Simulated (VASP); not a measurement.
OSZICAR of a VASP run on Pt:

### OSZICAR
```
       N       E                     dE             d eps       ncg     rms          rms(c)
DAV:   1    -0.544620067202E+02   -0.54462E+02   -0.64358E-02 16408   0.131E+00    0.176E+00
DAV:   2    -0.592659890625E+02   -0.48040E+01   -0.15808E+01 17118   0.230E+01    0.209E+01
DAV:   3    -0.544654365901E+02    0.48006E+01   -0.75620E+00 17618   0.183E+01    0.222E+00
DAV:   4    -0.544447633054E+02    0.20673E-01   -0.21258E-01 12182   0.216E+00    0.861E-01
DAV:   5    -0.544417888837E+02    0.29744E-02   -0.17972E-02 12780   0.667E-01    0.167E-01
DAV:   6    -0.544418725849E+02   -0.83701E-04   -0.21481E-03 12268   0.257E-01    0.175E-01
DAV:   7    -0.544417508151E+02    0.12177E-03   -0.72404E-04 12524   0.168E-01    0.980E-02
DAV:   8    -0.544417628367E+02   -0.12022E-04   -0.72041E-05 12488   0.414E-02    0.111E-01
DAV:   9    -0.544417032814E+02    0.59555E-04   -0.13341E-04 13046   0.691E-02    0.275E-02
DAV:  10    -0.544417002951E+02    0.29863E-05   -0.21621E-05 12422   0.265E-02    0.130E-02
DAV:  11    -0.544416993207E+02    0.97441E-06   -0.75637E-06  8658   0.164E-02
   1 F= -.54441699E+02 E0= -.54440873E+02  d E =-.247963E-02
```

Task: Which electronic solver shows in the log?

Result: It is blocked Davidson (ALGO = Normal, or the opening steps of other solvers). The INCAR had ALGO = Normal.

Task: Can the final energy be trusted as converged?

Result: Self-consistency was reached. It stopped with EDIFF = 1E-6, NELM = 100 (PBE GGA, plane waves, VASP's PBE PAW potentials (set 64)). This is a single-point run: the ions were held fixed, so no relaxation was attempted.

The cell is a supercell of nine (111) planes, built from Pt (fcc) with planes slid so that atoms sit directly atop each other at the fault, 2.53 Å apart. It is not the ground-state stacking. VASP warned that the highest band is occupied at some k-points, so the energy should be checked with more bands even though the SCF loop converged.
